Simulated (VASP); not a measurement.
OSZICAR of a VASP run on LiTi24O48:

File OSZICAR:
```
...
RMM:   4    -0.633923124284E+03    0.55543E-04   -0.38470E-03   475   0.181E-01    0.322E-01
RMM:   5    -0.633922213529E+03    0.91076E-03   -0.20581E-03   484   0.126E-01    0.148E-01
RMM:   6    -0.633922195385E+03    0.18144E-04   -0.14742E-03   485   0.918E-02    0.131E-01
RMM:   7    -0.633922053829E+03    0.14156E-03   -0.49370E-04   469   0.612E-02    0.699E-02
RMM:   8    -0.633922048594E+03    0.52349E-05   -0.20457E-04   452   0.326E-02    0.791E-02
RMM:   9    -0.633921990309E+03    0.58285E-04   -0.19132E-04   469   0.300E-02    0.290E-02
RMM:  10    -0.633921990611E+03   -0.30255E-06   -0.88195E-05   419   0.178E-02
  16 F= -.63392199E+03 E0= -.63388765E+03  d E =-.605099E-02
       N       E                     dE             d eps       ncg     rms          rms(c)
DAV:   1    -0.633922031466E+03   -0.41158E-04   -0.20965E-01   508   0.112E+00    0.113E-01
RMM:   2    -0.633922344157E+03   -0.31269E-03   -0.53872E-03   468   0.217E-01    0.124E-01
RMM:   3    -0.633922484042E+03   -0.13988E-03   -0.15349E-03   510   0.981E-02    0.976E-02
RMM:   4    -0.633922488217E+03   -0.41753E-05   -0.37048E-04   476   0.558E-02    0.101E-01
RMM:   5    -0.633922402071E+03    0.86146E-04   -0.18472E-04   481   0.382E-02    0.468E-02
RMM:   6    -0.633922403404E+03   -0.13328E-05   -0.12798E-04   465   0.281E-02    0.448E-02
RMM:   7    -0.633922384410E+03    0.18994E-04   -0.51453E-05   393   0.199E-02    0.174E-02
RMM:   8    -0.633922385644E+03   -0.12342E-05   -0.18526E-05   276   0.100E-02
  17 F= -.63392239E+03 E0= -.63388820E+03  d E =-.644602E-02
       N       E                     dE             d eps       ncg     rms          rms(c)
DAV:   1    -0.633924258517E+03   -0.18741E-02   -0.13039E+00   462   0.278E+00    0.274E-01
RMM:   2    -0.633926075462E+03   -0.18169E-02   -0.32573E-02   468   0.529E-01    0.296E-01
RMM:   3    -0.633926868036E+03   -0.79257E-03   -0.91095E-03   507   0.241E-01    0.232E-01
RMM:   4    -0.633926863479E+03    0.45567E-05   -0.22695E-03   476   0.138E-01    0.245E-01
RMM:   5    -0.633926424606E+03    0.43887E-03   -0.12661E-03   482   0.975E-02    0.139E-01
RMM:   6    -0.633926321313E+03    0.10329E-03   -0.79210E-04   485   0.724E-02    0.926E-02
RMM:   7    -0.633926220575E+03    0.10074E-03   -0.28702E-04   470   0.462E-02    0.338E-02
RMM:   8    -0.633926228095E+03   -0.75205E-05   -0.15076E-04   454   0.260E-02    0.509E-02
RMM:   9    -0.633926211048E+03    0.17047E-04   -0.67456E-05   418   0.187E-02    0.200E-02
RMM:  10    -0.633926208891E+03    0.21574E-05   -0.20789E-05   282   0.956E-03
  18 F= -.63392621E+03 E0= -.63389249E+03  d E =-.382325E-02
       N       E                     dE             d eps       ncg     rms          rms(c)
DAV:   1    -0.633926146805E+03    0.64243E-04   -0.56515E-01   462   0.183E+00    0.182E-01
RMM:   2    -0.633926943117E+03   -0.79631E-03   -0.14114E-02   468   0.348E-01    0.197E-01
RMM:   3    -0.633927289172E+03   -0.34606E-03   -0.39768E-03   507   0.159E-01    0.155E-01
RMM:   4    -0.633927282893E+03    0.62790E-05   -0.98726E-04   475   0.908E-02    0.160E-01
RMM:   5    -0.633927112748E+03    0.17014E-03   -0.56322E-04   480   0.646E-02    0.988E-02
RMM:   6    -0.633927046584E+03    0.66165E-04   -0.34125E-04   483   0.483E-02    0.580E-02
RMM:   7    -0.633927011711E+03    0.34872E-04   -0.12408E-04   447   0.298E-02    0.284E-02
RMM:   8    -0.633927016723E+03   -0.50120E-05   -0.53067E-05   373   0.167E-02
  19 F= -.63392702E+03 E0= -.63389363E+03  d E =-.463108E-02
       N       E                     dE             d eps       ncg     rms          rms(c)
DAV:   1    -0.633928697518E+03   -0.16858E-02   -0.12275E+00   462   0.269E+00    0.266E-01
RMM:   2    -0.633930289320E+03   -0.15918E-02   -0.28782E-02   468   0.498E-01    0.262E-01
RMM:   3    -0.633930834703E+03   -0.54538E-03   -0.77939E-03   508   0.223E-01    0.176E-01
RMM:   4    -0.633931198691E+03   -0.36399E-03   -0.21589E-03   481   0.131E-01    0.274E-01
RMM:   5    -0.633930516856E+03    0.68183E-03   -0.98824E-04   471   0.933E-02    0.922E-02
RMM:   6    -0.633930525495E+03   -0.86389E-05   -0.60877E-04   481   0.611E-02    0.937E-02
RMM:   7    -0.633930428666E+03    0.96828E-04   -0.24013E-04   467   0.436E-02    0.252E-02
RMM:   8    -0.633930428415E+03    0.25190E-06   -0.10630E-04   435   0.199E-02    0.192E-02
RMM:   9    -0.633930434054E+03   -0.56390E-05   -0.35632E-05   322   0.133E-02
  20 F= -.63393043E+03 E0= -.63389749E+03  d E =-.341733E-02
       N       E                     dE             d eps       ncg     rms          rms(c)
DAV:   1    -0.633930296012E+03    0.13240E-03   -0.70143E-01   462   0.203E+00    0.202E-01
RMM:   2    -0.633931228880E+03   -0.93287E-03   -0.16488E-02   468   0.377E-01    0.200E-01
RMM:   3    -0.633931573820E+03   -0.34494E-03   -0.44876E-03   509   0.169E-01    0.147E-01
RMM:   4    -0.633931694230E+03   -0.12041E-03   -0.12051E-03   478   0.988E-02    0.192E-01
RMM:   5    -0.633931349366E+03    0.34486E-03   -0.55129E-04   473   0.691E-02    0.645E-02
RMM:   6    -0.633931362218E+03   -0.12852E-04   -0.34076E-04   481   0.452E-02    0.717E-02
RMM:   7    -0.633931317721E+03    0.44497E-04   -0.13396E-04   424   0.321E-02    0.362E-02
RMM:   8    -0.633931314111E+03    0.36100E-05   -0.55434E-05   372   0.160E-02
  21 F= -.63393131E+03 E0= -.63389872E+03  d E =-.429739E-02
       N       E                     dE             d eps       ncg     rms          rms(c)
DAV:   1    -0.633932905062E+03   -0.15873E-02   -0.11661E+00   462   0.260E+00    0.282E-01
RMM:   2    -0.633934336367E+03   -0.14313E-02   -0.27971E-02   468   0.499E-01    0.321E-01
RMM:   3    -0.633934826701E+03   -0.49033E-03   -0.79506E-03   509   0.222E-01    0.180E-01
RMM:   4    -0.633935236238E+03   -0.40954E-03   -0.23133E-03   477   0.134E-01    0.291E-01
RMM:   5    -0.633934707770E+03    0.52847E-03   -0.12555E-03   475   0.102E-01    0.174E-01
RMM:   6    -0.633934460557E+03    0.24721E-03   -0.67696E-04   473   0.687E-02    0.852E-02
RMM:   7    -0.633934403510E+03    0.57046E-04   -0.25145E-04   474   0.409E-02    0.465E-02
RMM:   8    -0.633934408452E+03   -0.49419E-05   -0.11333E-04   430   0.243E-02    0.483E-02
RMM:   9    -0.633934389973E+03    0.18479E-04   -0.58200E-05   396   0.175E-02    0.152E-02
RMM:  10    -0.633934390340E+03   -0.36665E-06   -0.26578E-05   287   0.978E-03
  22 F= -.63393439E+03 E0= -.63390226E+03  d E =-.307623E-02
       N       E                     dE             d eps       ncg     rms          rms(c)
DAV:   1    -0.633934517192E+03   -0.12722E-03   -0.36599E-01   476   0.146E+00    0.159E-01
RMM:   2    -0.633934972716E+03   -0.45552E-03   -0.87891E-03   468   0.280E-01    0.181E-01
RMM:   3    -0.633935129537E+03   -0.15682E-03   -0.25141E-03   508   0.124E-01    0.101E-01
RMM:   4    -0.633935255382E+03   -0.12585E-03   -0.73859E-04   479   0.754E-02    0.162E-01
RMM:   5    -0.633935097674E+03    0.15771E-03   -0.38896E-04   474   0.566E-02    0.100E-01
RMM:   6    -0.633935016912E+03    0.80762E-04   -0.21067E-04   473   0.382E-02    0.478E-02
RMM:   7    -0.633934996165E+03    0.20747E-04   -0.75444E-05   417   0.226E-02    0.192E-02
RMM:   8    -0.633935002696E+03   -0.65305E-05   -0.35217E-05   315   0.132E-02
  23 F= -.63393500E+03 E0= -.63390315E+03  d E =-.368858E-02
       N       E                     dE             d eps       ncg     rms          rms(c)
DAV:   1    -0.633935963845E+03   -0.96768E-03   -0.76224E-01   462   0.207E+00    0.255E-01
RMM:   2    -0.633936832911E+03   -0.86907E-03   -0.20974E-02   468   0.430E-01    0.288E-01
RMM:   3    -0.633937230224E+03   -0.39731E-03   -0.63473E-03   518   0.188E-01    0.162E-01
RMM:   4    -0.633937686320E+03   -0.45610E-03   -0.16746E-03   478   0.112E-01    0.294E-01
RMM:   5    -0.633936979152E+03    0.70717E-03   -0.10139E-03   483   0.907E-02    0.108E-01
RMM:   6    -0.633936978923E+03    0.22852E-06   -0.60666E-04   484   0.580E-02    0.942E-02
RMM:   7    -0.633936890783E+03    0.88140E-04   -0.21806E-04   448   0.411E-02    0.479E-02
RMM:   8    -0.633936888601E+03    0.21818E-05   -0.93035E-05   422   0.211E-02
  24 F= -.63393689E+03 E0= -.63390552E+03  d E =-.188591E-02
       N       E                     dE             d eps       ncg     rms          rms(c)
DAV:   1    -0.633936839562E+03    0.51221E-04   -0.36132E-02   508   0.452E-01    0.612E-02
RMM:   2    -0.633936907141E+03   -0.67579E-04   -0.13063E-03   472   0.103E-01    0.702E-02
RMM:   3    -0.633936942451E+03   -0.35310E-04   -0.41247E-04   524   0.467E-02    0.562E-02
RMM:   4    -0.633936932685E+03    0.97665E-05   -0.84991E-05   457   0.258E-02
  25 F= -.63393693E+03 E0= -.63390566E+03  d E =-.192999E-02
       N       E                     dE             d eps       ncg     rms          rms(c)
DAV:   1    -0.633937201010E+03   -0.25856E-03   -0.61921E-01   462   0.187E+00    0.233E-01
RMM:   2    -0.633937959451E+03   -0.75844E-03   -0.15700E-02   468   0.377E-01    0.255E-01
RMM:   3    -0.633938367120E+03   -0.40767E-03   -0.50976E-03   512   0.173E-01    0.202E-01
RMM:   4    -0.633938205887E+03    0.16123E-03   -0.12142E-03   473   0.100E-01    0.179E-01
RMM:   5    -0.633938068846E+03    0.13704E-03   -0.94029E-04   484   0.792E-02    0.131E-01
RMM:   6    -0.633937896146E+03    0.17270E-03   -0.50544E-04   473   0.606E-02    0.574E-02
RMM:   7    -0.633937918220E+03   -0.22074E-04   -0.19046E-04   452   0.334E-02    0.774E-02
RMM:   8    -0.633937863117E+03    0.55103E-04   -0.75780E-05   414   0.232E-02    0.198E-02
RMM:   9    -0.633937860722E+03    0.23949E-05   -0.65004E-05   396   0.149E-02
  26 F= -.63393786E+03 E0= -.63390704E+03  d E =-.928037E-03
```

Task: Which electronic solver shows in the log?

Result: Each ionic step opens with blocked Davidson (DAV) and goes on with RMM-DIIS (RMM), which is the pattern of ALGO = Fast. The INCAR had ALGO = Fast.

Task: Can the final energy be trusted as converged?

Result: The calculation finished and met its thresholds. It stopped with EDIFF = 1E-5, NELM = 100, NSW = 60 and EDIFFG = -0.03 after 26 ionic steps (PBE GGA, plane waves, VASP's PBE PAW potentials (set 64)).  The cell is charged, with a uniform compensating background. The supercell is sampled at Γ alone, which is coarse: total energies, pressure and levels can be off, energies of defects by several tenths of an eV.

The cell is a supercell with a defect, built from TiO2 (rutile): Li_i, charge -1. The run is not spin-polarised, so no state with unpaired spins was tried.
